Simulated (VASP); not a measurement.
Write the native input for VASP 6.6.1 that does the following.

```yaml
Task: single point
Functional: r2SCAN
Potentials_or_basis: VASP PAW PBE potentials, release 64 (Ga_d, Sn_d, Se)
Cutoff: 520 eV
k_mesh: 10 × 10 × 6
Occupations: gaussian, width 0.1 eV
Spin: no spin polarisation
Further_INCAR_settings: ALGO = Normal; EDIFF = 1e-06; NBANDS = 31
```

The structure of Ga2SnSe lies in POSCAR:

```
Ga2SnSe
1.0
    4.3990070000      0.0000000000      0.0000000000
   -2.1995030000      3.8096520000      0.0000000000
    0.0000000000      0.0000000000      6.9368000000
Ga Sn Se
2 1 1
Direct
    0.0000000000      0.0000000000      0.0052730000
    0.3333330000      0.6666670000      0.4868860000
    0.0000000000      0.0000000000      0.3940250000
    0.3333330000      0.6666670000      0.8637800000
```

The cell was built by a generator and needn't be a form met in nature.

The input as run:

INCAR

```
PREC = Accurate
ENCUT = 520
EDIFF = 1E-6
ISMEAR = 0
SIGMA = 0.1
LREAL = F
LASPH = T
NELM = 150
ALGO = Normal
ISIF = 2
LWAVE = F
LCHARG = F
METAGGA = R2SCAN
LMIXTAU = T
NBANDS = 31
KPAR = 4
```

KPOINTS

```
regular mesh
0
Gamma
  10 10 6
```

Potentials or basis: VASP PAW PBE potentials, release 64 (Ga_d, Sn_d, Se).

The run is started by

```sh
$ cat potpaw_PBE.64/Ga_d/POTCAR potpaw_PBE.64/Sn_d/POTCAR potpaw_PBE.64/Se/POTCAR > POTCAR
$ mpirun -np 4 vasp_std > vasp.out
```

Results of the run:

* Pressure: -1.9 GPa
* Largest force: 0.100 eV/Å
* Band gap on the k mesh: none (metal or under the smearing width)

Caveat: the PAW data sets were made with another functional, which shifts forces and pressure a little.

Run time: 9.9 min on 4 MPI ranks on Intel(R) Xeon(R) Platinum 8375C CPU @ 2.90GHz (Ice Lake) (shared host), peak memory 0.45 GiB a rank.
